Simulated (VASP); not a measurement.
Write the native input for VASP 6.6.1 that does the following.

- Task: relaxation of cell and atoms
- Functional: PBE
- Potentials or basis: VASP PAW PBE potentials, release 64 (Ga_d, P, N)
- Cutoff: 520 eV
- k mesh: 12 × 12 × 6
- Occupations: gaussian, width 0.1 eV
- Spin: no spin polarisation
- Further INCAR settings: ALGO = Normal; EDIFF = 1e-06; IBRION = 2; EDIFFG = -0.01; NSW = 90; ISIF = 3

The structure of Ga2PN lies in POSCAR:

```
Ga2PN
1.0
    3.5498345000      0.0000000000      0.0000000000
   -1.7749172500      3.0742468600      0.0000000000
    0.0000000000      0.0000000000      5.8830122400
Ga P N
2 1 1
Direct
    0.0000000000      0.0000000000      0.5174790200
    0.6666666700      0.3333333300      0.9472496400
    0.0000000000      0.0000000000      0.1142844700
    0.6666666700      0.3333333300      0.6110254800
```

The cell was built by a generator and needn't be a form met in nature.

The input as run:

INCAR

```
SYSTEM = Ga2PN
ALGO = Normal
EDIFF = 1E-6
EDIFFG = -0.01
ENCUT = 520
GGA = PE
IBRION = 2
ISIF = 3
ISMEAR = 0
KPAR = 4
LASPH = .True.
LCHARG = .False.
LREAL = .False.
LWAVE = .False.
NELM = 120
NSW = 90
PREC = Accurate
SIGMA = 0.1
```

KPOINTS

```
k-points
0
Gamma
  12 12 6
  0 0 0
```

Potentials or basis: VASP PAW PBE potentials, release 64 (Ga_d, P, N).

Launch:

```console
$ cat potpaw_PBE.64/Ga_d/POTCAR potpaw_PBE.64/P/POTCAR potpaw_PBE.64/N/POTCAR > POTCAR
$ mpirun -np 4 vasp_std > vasp.out
```

It gave:

```
Relaxed volume                         : 16.14 Å³/atom
Relaxed cell                           : a = 3.555 Å, b = 3.555 Å, c = 5.898 Å, α = 90.00°, β = 90.00°, γ = 120.00°
Space group after relaxing (to 0.05 Å) : P3m1 (No. 156)
Energy gained by relaxing              : 0.2 meV/atom
Ionic steps                            : 5
Pressure after relaxing                : 0.0 GPa
Largest force after relaxing           : 0.005 eV/Å
Band gap on the k mesh                 : none (metal or under the smearing width)
```

It took 100 s on 4 MPI ranks on AMD EPYC 9R14 (Zen 4), on a shared host, peak memory 0.28 GiB a rank.
